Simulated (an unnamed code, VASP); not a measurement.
## Ta2NO2: VASP beside the unnamed code

Wanted: the spread between two codes on one cell, functional and k mesh. The cell is taken from a series of runs on this material, whose earlier steps may have relaxed, scaled, displaced or heated it; both programs get it as it stands.

Calculated with the unnamed code; plane waves, with VASP 6.6.1 beside it; PBEsol.

**1. Starting point**

The cell holds 5 atoms: 1 N, 2 Ta and 2 O. Its edges and angles: a = 3.101 Å, b = 3.101 Å, c = 32.600 Å, α = 90.0°, β = 90.0°, γ = 120.0°. Vacuum lies along c.

Structure file:

```cif
data_structure
_symmetry_space_group_name_H-M 'P 1'
_symmetry_Int_Tables_number 1
_cell_length_a 3.1012
_cell_length_b 3.1012
_cell_length_c 32.6000
_cell_angle_alpha 90.000
_cell_angle_beta 90.000
_cell_angle_gamma 120.000
_cell_volume 271.53
loop_
_atom_site_label
_atom_site_type_symbol
_atom_site_fract_x
_atom_site_fract_y
_atom_site_fract_z
_atom_site_occupancy
N1 N 0.00000 0.00000 0.30675 1
Ta2 Ta 0.33333 0.66667 0.34305 1
Ta3 Ta 0.66667 0.33333 0.27045 1
O4 O 0.66667 0.33333 0.37611 1
O5 O 0.33333 0.66667 0.23739 1
```

**2. VASP: zone-centre phonons, PBEsol**

Second derivatives magnify differences that forces hide, and they need a tight electronic threshold.

Lines of VASP's logs that name or quote its potential files are left out.

INCAR

```
SYSTEM = Ta2NO2
PREC = Accurate
ENCUT = 600
EDIFF = 1E-08
NELM = 120
ISMEAR = 1
SIGMA = 0.2
LREAL = .FALSE.
ALGO = Normal
GGA = PS
NBANDS = 25
LASPH = .TRUE.
LORBIT = 11
LWAVE = .FALSE.
LCHARG = .FALSE.
ISIF = 2
IBRION = 8
GGA_COMPAT = .FALSE.
NELMDL = -8
KPAR = 2
```

POSCAR

```
Ta2NO2
1.0
    3.1012477371      0.0000000000      0.0000000000
   -1.5506238685      2.6857593238      0.0000000000
    0.0000000000      0.0000000000     32.6000000000
N Ta O
1 2 2
Direct
    0.0000000000      0.0000000000      0.3067484663
    0.3333333333      0.6666666667      0.3430484821
    0.6666666667      0.3333333333      0.2704484504
    0.6666666667      0.3333333333      0.3761112037
    0.3333333333      0.6666666667      0.2373857288
```

KPOINTS

```
Automatic mesh
0
Gamma
18 18 1
0 0 0
```

PAW data sets: N, Ta_pv and O (PBE family, release 64).

On the command line:

```
> mpirun -np 2 vasp_std
```

Numbers of over 12 decimals in the logs are rounded to 6 here.

The program printed:

```text
[banner, memory and clock lines left out]
running    2 mpi-ranks, on    1 nodes
 distrk:  each k-point on    1 cores,    2 groups
 distr:  one band on    1 cores,    1 groups

 POSCAR found type information on POSCAR N TaO
 POSCAR found :  3 types and       5 ions
|                                                                             |
|               ----> ADVICE to this user running VASP <----                  |
|                                                                             |
|     You enforced a specific xc type in the INCAR file but a different       |
|     [... a line on the potential file left out ...]
|     I HOPE YOU KNOW WHAT YOU ARE DOING!                                     |
|                                                                             |

 LDA part: xc-table for (Slater+PW92), standard interpolation
 POSCAR, INCAR and KPOINTS ok, starting setup
 FFT: planning ... GRIDC
 FFT: planning ... GRID_SOFT
 FFT: planning ... GRID
 WAVECAR not read
 entering main loop
       N       E                     dE             d eps       ncg     rms          rms(c)
DAV:   1     0.372115845574E+03    0.37212E+03   -0.20411E+04  2202   0.138E+03
DAV:   2    -0.173074220176E+02   -0.38942E+03   -0.38363E+03  2520   0.328E+02
DAV:   3    -0.599699160295E+02   -0.42662E+02   -0.42236E+02  2354   0.109E+02
DAV:   4    -0.609694120743E+02   -0.99950E+00   -0.98300E+00  2442   0.186E+01
DAV:   5    -0.609922271791E+02   -0.22815E-01   -0.22763E-01  2444   0.252E+00
DAV:   6    -0.609930530116E+02   -0.82583E-03   -0.82533E-03  2524   0.464E-01
DAV:   7    -0.609930761788E+02   -0.23167E-04   -0.23157E-04  2460   0.750E-02
DAV:   8    -0.609930772289E+02   -0.10501E-05   -0.10499E-05  2548   0.155E-02    0.384E+01
DAV:   9    -0.540534916007E+02    0.69396E+01   -0.42214E+01  2356   0.418E+01    0.170E+01
DAV:  10    -0.538171185962E+02    0.23637E+00   -0.38714E+00  2230   0.127E+01    0.810E+00
DAV:  11    -0.537080618304E+02    0.10906E+00   -0.83412E-01  2486   0.653E+00    0.698E-01
DAV:  12    -0.536986981031E+02    0.93637E-02   -0.82930E-02  2379   0.191E+00    0.273E-01
DAV:  13    -0.536985641010E+02    0.13400E-03   -0.20979E-02  2327   0.872E-01    0.237E-01
DAV:  14    -0.536977459541E+02    0.81815E-03   -0.31947E-03  2292   0.359E-01    0.658E-02
[...]
DAV:  25    -0.536983171939E+02   -0.17176E-05   -0.53030E-08  1793   0.855E-04    0.193E-04
DAV:  26    -0.536983179999E+02   -0.80595E-06   -0.32033E-08  1879   0.764E-04    0.242E-04
DAV:  27    -0.536983182714E+02   -0.27148E-06   -0.33828E-09  1185   0.357E-04    0.973E-05
DAV:  28    -0.536983185209E+02   -0.24955E-06   -0.46373E-09  1351   0.277E-04    0.316E-05
DAV:  29    -0.536983185849E+02   -0.63982E-07   -0.21208E-10  1000   0.132E-04    0.390E-05
DAV:  30    -0.536983186433E+02   -0.58458E-07    0.80330E-11   998   0.942E-05    0.303E-05
DAV:  31    -0.536983186535E+02   -0.10183E-07    0.24984E-10   989   0.523E-05    0.107E-05
DAV:  32    -0.536983186635E+02   -0.99249E-08    0.25693E-10   979   0.384E-05
   1 F= -.53698319E+02 E0= -.53697996E+02  d E =-.968544E-03
 Linear response reoptimize wavefunctions to high precision
DAV:   1    -0.536983186640E+02   -0.51114E-09    0.29969E-10   998   0.182E-05
DAV:   2    -0.536983186639E+02    0.29104E-10    0.31101E-10   979   0.631E-06
 Linear response DOF=           6
 Linear response progress:
  Degree of freedom:   1/  6
       N       E                     dE             d eps       ncg     rms          rms(c)
RMM:   1    -0.236311654279E+00   -0.23631E+00    0.16989E-01 10059   0.246E+00
RMM:   2    -0.229630558708E+00    0.66811E-02   -0.20013E-02  7858   0.536E-01    0.245E-01
RMM:   3    -0.230670005336E+00   -0.10394E-02   -0.24088E-03  8125   0.195E-01    0.131E-01
RMM:   4    -0.231982146790E+00   -0.13121E-02   -0.69680E-04  7543   0.122E-01    0.246E-02
RMM:   5    -0.232039349932E+00   -0.57203E-04   -0.84815E-05  8771   0.356E-02    0.925E-03
[...]
RMM:   1    -0.267477955895E+00   -0.26748E+00    0.19296E-01  4080   0.247E+00
RMM:   2    -0.262910254905E+00    0.45677E-02   -0.17353E-02  3230   0.553E-01    0.449E-01
RMM:   3    -0.264027192613E+00   -0.11169E-02   -0.20908E-03  3292   0.196E-01    0.277E-01
RMM:   4    -0.266810230721E+00   -0.27830E-02   -0.33229E-03  3473   0.236E-01    0.174E-01
RMM:   5    -0.265436567604E+00    0.13737E-02   -0.14663E-03  3342   0.156E-01    0.236E-02
RMM:   6    -0.265292786542E+00    0.14378E-03   -0.76123E-05  3258   0.418E-02    0.966E-03
RMM:   7    -0.265278177469E+00    0.14609E-04   -0.79060E-06  3465   0.127E-02    0.182E-03
RMM:   8    -0.265276534855E+00    0.16426E-05   -0.10347E-06  3497   0.357E-03    0.896E-04
RMM:   9    -0.265274450280E+00    0.20846E-05    0.44309E-07  3293   0.151E-03    0.318E-04
RMM:  10    -0.265271734132E+00    0.27161E-05   -0.17424E-07  3340   0.668E-04    0.136E-04
RMM:  11    -0.265272100723E+00   -0.36659E-06   -0.51058E-08  3439   0.280E-04    0.442E-05
RMM:  12    -0.265272178627E+00   -0.77904E-07    0.42231E-08  3329   0.145E-04    0.278E-05
RMM:  13    -0.265272169465E+00    0.91625E-08   -0.56260E-08  3214   0.101E-04    0.109E-05
 first order change of Fermi-energy   0.96307E-03
 force on displaced ion       1 direction 3 :   0.000  -0.000 -17.845
 Linear response progress:
[...]
RMM:  22    -0.169959437458E+00    0.32118E-08   -0.16927E-07 10958   0.308E-05    0.202E-06
RMM:  23    -0.169959442898E+00   -0.54403E-08   -0.14035E-07 14933   0.303E-05    0.120E-06
RMM:  24    -0.169959445294E+00   -0.23961E-08   -0.11228E-07 12065   0.291E-05    0.686E-07
RMM:  25    -0.169959446039E+00   -0.74489E-09   -0.96989E-08 10625   0.284E-05    0.629E-07
 first order change of Fermi-energy  -0.51399E-04
 force on displaced ion       2 direction 1 : -14.273  -0.000   0.001
 Linear response progress:
  Degree of freedom:   4/  6
       N       E                     dE             d eps       ncg     rms          rms(c)
RMM:   1    -0.231954744085E+00   -0.23195E+00    0.11251E+01  1950   0.221E+01
RMM:   2    -0.264332683430E+00   -0.32378E-01   -0.52035E-02  2962   0.151E+00    0.165E-01
RMM:   3    -0.263271420136E+00    0.10613E-02   -0.10368E-02  3393   0.450E-01    0.132E-01
RMM:   4    -0.262879445674E+00    0.39197E-03   -0.15148E-03  3463   0.202E-01    0.808E-02
RMM:   5    -0.262371501811E+00    0.50794E-03   -0.44617E-04  3475   0.111E-01    0.388E-02
RMM:   6    -0.262266204545E+00    0.10530E-03   -0.13329E-04  3650   0.530E-02    0.213E-02
RMM:   7    -0.262191475912E+00    0.74729E-04   -0.29847E-05  3681   0.242E-02    0.773E-03
RMM:   8    -0.262192213905E+00   -0.73799E-06    0.16114E-06  3555   0.111E-02    0.308E-03
RMM:   9    -0.262198184698E+00   -0.59708E-05   -0.23163E-06  3426   0.558E-03    0.183E-03
RMM:  10    -0.262199490770E+00   -0.13061E-05   -0.44612E-06  3367   0.372E-03    0.871E-04
RMM:  11    -0.262199852766E+00   -0.36200E-06   -0.16860E-06  3582   0.279E-03    0.772E-04
RMM:  12    -0.262202198206E+00   -0.23454E-05   -0.35946E-07  3469   0.351E-03    0.770E-04
RMM:  13    -0.262201521415E+00    0.67679E-06   -0.81187E-07  3494   0.166E-03    0.195E-04
RMM:  14    -0.262200603086E+00    0.91833E-06   -0.53958E-07  3415   0.108E-03    0.142E-04
RMM:  15    -0.262200827630E+00   -0.22454E-06   -0.25450E-08  3442   0.565E-04    0.647E-05
RMM:  16    -0.262200962319E+00   -0.13469E-06   -0.35428E-07  3591   0.290E-04    0.360E-05
RMM:  17    -0.262200933078E+00    0.29241E-07   -0.17319E-07  3486   0.217E-04    0.237E-05
RMM:  18    -0.262200878850E+00    0.54228E-07   -0.16827E-07  3523   0.126E-04    0.146E-05
RMM:  19    -0.262200889934E+00   -0.11084E-07   -0.16754E-08  3453   0.117E-04    0.817E-06
RMM:  20    -0.262200912849E+00   -0.22916E-07   -0.35380E-09  3458   0.797E-05    0.324E-06
RMM:  21    -0.262200929194E+00   -0.16344E-07   -0.58725E-08  3463   0.670E-05    0.224E-06
RMM:  22    -0.262200928398E+00    0.79602E-09   -0.81130E-09  3423   0.480E-05    0.214E-06
 first order change of Fermi-energy   0.51918E+01
 force on displaced ion       2 direction 3 :   0.000  -0.000 -33.736
 Linear response progress:
  Degree of freedom:   5/  6
       N       E                     dE             d eps       ncg     rms          rms(c)
RMM:   1    -0.361353592034E+00   -0.36135E+00    0.29455E-01 18498   0.330E+00
RMM:   2    -0.354308952290E+00    0.70446E-02   -0.17243E-02 14135   0.654E-01    0.219E-01
RMM:   3    -0.355661186384E+00   -0.13522E-02   -0.21303E-03 14338   0.196E-01    0.123E-01
RMM:   4    -0.357313355700E+00   -0.16522E-02   -0.61854E-04 13171   0.129E-01    0.218E-02
RMM:   5    -0.357318638251E+00   -0.52826E-05   -0.10002E-04 15992   0.341E-02    0.862E-03
RMM:   6    -0.357234203255E+00    0.84435E-04   -0.66086E-06 14750   0.107E-02    0.264E-03
RMM:   7    -0.357234642049E+00   -0.43879E-06   -0.11712E-06 15777   0.342E-03    0.196E-03
RMM:   8    -0.357235900788E+00   -0.12587E-05    0.24770E-07 15172   0.135E-03    0.108E-03
RMM:   9    -0.357237592593E+00   -0.16918E-05   -0.96498E-08 14255   0.893E-04    0.142E-04
RMM:  10    -0.357238048718E+00   -0.45613E-06   -0.69700E-08 15273   0.300E-04    0.898E-05
RMM:  11    -0.357238448492E+00   -0.39977E-06    0.24882E-08 15597   0.143E-04    0.274E-05
RMM:  12    -0.357238474564E+00   -0.26071E-07    0.19983E-09 15773   0.561E-05    0.241E-05
RMM:  13    -0.357238423527E+00    0.51037E-07    0.15208E-09 15945   0.395E-05    0.661E-06
RMM:  14    -0.357238469837E+00   -0.46310E-07   -0.76466E-09 15110   0.285E-05    0.336E-06
RMM:  15    -0.357238471335E+00   -0.14988E-08    0.71368E-09 15802   0.236E-05    0.865E-07
 first order change of Fermi-energy  -0.34757E-04
 force on displaced ion       4 direction 1 :  -8.742  -0.005   0.001
 Linear response progress:
  Degree of freedom:   6/  6
       N       E                     dE             d eps       ncg     rms          rms(c)
RMM:   1    -0.403332286518E+00   -0.40333E+00    0.31436E-01  4132   0.324E+00
RMM:   2    -0.397423151966E+00    0.59091E-02   -0.11541E-02  3223   0.523E-01    0.375E-01
RMM:   3    -0.398014476032E+00   -0.59132E-03   -0.27816E-03  3107   0.246E-01    0.201E-01
RMM:   4    -0.399384220343E+00   -0.13697E-02   -0.23999E-03  3292   0.227E-01    0.162E-01
RMM:   5    -0.398855360603E+00    0.52886E-03   -0.65976E-04  3271   0.114E-01    0.388E-02
RMM:   6    -0.398809331615E+00    0.46029E-04   -0.79482E-05  3215   0.427E-02    0.150E-02
RMM:   7    -0.398550513207E+00    0.25882E-03   -0.18939E-05  3058   0.230E-02    0.468E-03
RMM:   8    -0.398512683566E+00    0.37830E-04    0.12941E-06  3478   0.849E-03    0.198E-03
RMM:   9    -0.398485226560E+00    0.27457E-04   -0.33582E-07  3244   0.434E-03    0.127E-03
RMM:  10    -0.398452933959E+00    0.32293E-04   -0.11348E-06  3241   0.344E-03    0.672E-04
RMM:  11    -0.398433016511E+00    0.19917E-04   -0.44846E-07  3155   0.244E-03    0.424E-04
RMM:  12    -0.398418154593E+00    0.14862E-04   -0.47502E-07  3308   0.196E-03    0.238E-04
RMM:  13    -0.398414482424E+00    0.36722E-05   -0.11537E-07  3182   0.998E-04    0.128E-04
RMM:  14    -0.398413304391E+00    0.11780E-05   -0.99873E-08  3401   0.552E-04    0.842E-05
RMM:  15    -0.398412331898E+00    0.97249E-06   -0.92315E-08  3365   0.441E-04    0.459E-05
RMM:  16    -0.398412389893E+00   -0.57995E-07    0.48333E-08  3191   0.175E-04    0.247E-05
RMM:  17    -0.398411911008E+00    0.47888E-06    0.89208E-08  3413   0.152E-04    0.220E-05
RMM:  18    -0.398411946260E+00   -0.35252E-07    0.47053E-08  3349   0.866E-05    0.913E-06
RMM:  19    -0.398411874902E+00    0.71358E-07    0.45540E-08  3389   0.780E-05    0.508E-06
RMM:  20    -0.398411871280E+00    0.36217E-08    0.62873E-08  3352   0.675E-05    0.326E-06
 first order change of Fermi-energy  -0.30547E+01
 force on displaced ion       4 direction 3 :  -0.000   0.000 -17.198
 Linear response finished
```

Hardware: 2 MPI ranks of Intel Xeon 6975P-C (Granite Rapids), shared host.

[end of part 1 of 3]

[Lines on the potential files, build, host, timing and source positions are cut from VASP's logs without a mark.]

[Logs are printed without paths, hosts, clocks, repeated set-up lines and the standing remarks that a program may print on its own settings, such as how far it seeks lower states.]

[Hosts, paths, dates, database ids (printed as entryN), source tags and the programs' standing remarks are cut or masked in the printed files.]

[VASP runs that did not converge can be left out without a line of their own.]
